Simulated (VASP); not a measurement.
Level of theory: PBEsol GGA + U (Dudarev), VASP's PBE PAW potentials (set 64) (plane waves; VASP).

VASP input:

**INCAR**
```
LDAU=T
SYSTEM=PbTiO3
LMAXMIX=4   # l cut-off of mixed one-centre charges
PREC=Accurate
LASPH=T
LREAL=F   # projection in real space or not
GGA=PS
ALGO=Normal   # blocked Davidson
ISMEAR=-1   # Fermi-Dirac
EDIFF=1E-6
SIGMA=0.01
LDAUU=4.0 0 0
LCHARG=F
NELM=100
LWAVE=F
LDAUL=2 -1 -1
ENCUT=400   # plane-wave cut-off (eV)
LDAUJ=0 0 0
LDAUTYPE=2   # Dudarev
ISIF=2   # forces and stress, cell fixed
```

### KPOINTS
```
Automatic mesh
0
Gamma
4 4 4
0 0 0
```

### POSCAR
```
PbTiO3
1
    3.9700000000     0.0000000000     0.0000000000
    0.0000000000     3.9700000000     0.0000000000
    0.0000000000     0.0000000000     3.9700000000
Ti Pb O
1 1 3
Direct
  0.5000000000   0.5000000000   0.5000000000
  0.0000000000   0.0000000000   0.0000000000
  0.5000000000   0.0000000000   0.5000000000
  0.0000000000   0.5000000000   0.5000000000
  0.5000000000   0.5000000000   0.0000000000
```

POTCAR, in this order: Ti_sv Pb_d O (PBE.64 set). Program: vasp_std.

At this cut-off the stress carries a Pulay error, which pulls relaxed volumes low. Unless said otherwise, spin-orbit coupling is left out, though it shifts the bands of the heavy elements here.

Predict the energy per atom (σ→0), pressure, band gap (on the k-mesh).

```
Property                           Value
------------------------  --------------
energy per atom (σ→0)     -7.408 eV/atom
band gap (on the k-mesh)         2.12 eV
pressure                       -7.96 GPa
```

OSZICAR:
```
...
DAV:  10    -0.370411605598E+02    0.55179E-02   -0.87324E-02   776   0.299E+00    0.379E-01
DAV:  11    -0.370399223275E+02    0.12382E-02   -0.18887E-02   778   0.118E+00    0.103E-01
DAV:  12    -0.370398355295E+02    0.86798E-04   -0.30669E-03   628   0.516E-01    0.734E-02
DAV:  13    -0.370397630789E+02    0.72451E-04   -0.71879E-04   772   0.256E-01    0.145E-02
DAV:  14    -0.370397602767E+02    0.28023E-05   -0.58758E-05   748   0.809E-02    0.833E-03
DAV:  15    -0.370397602015E+02    0.75159E-07   -0.10116E-05   720   0.339E-02    0.740E-03
DAV:  16    -0.370397593236E+02    0.87793E-06   -0.54754E-06   554   0.191E-02
   1 F= -.37039759E+02 E0= -.37039759E+02  d E =-.424146E-11
```

The structure is a typed PbTiO3 crystal in the cubic high-temperature phase (Pm-3m), with the atoms held on their symmetric sites; the ground state is tetragonal and ferroelectric. The cell was not relaxed at this level. The run is one of a series of settings (LDAU = .TRUE., LDAUJ = 0 0 0, LDAUL = 2 -1 -1, LDAUTYPE = 2, LDAUU = 4.0 0 0 against the base run), some of them coarse on purpose.
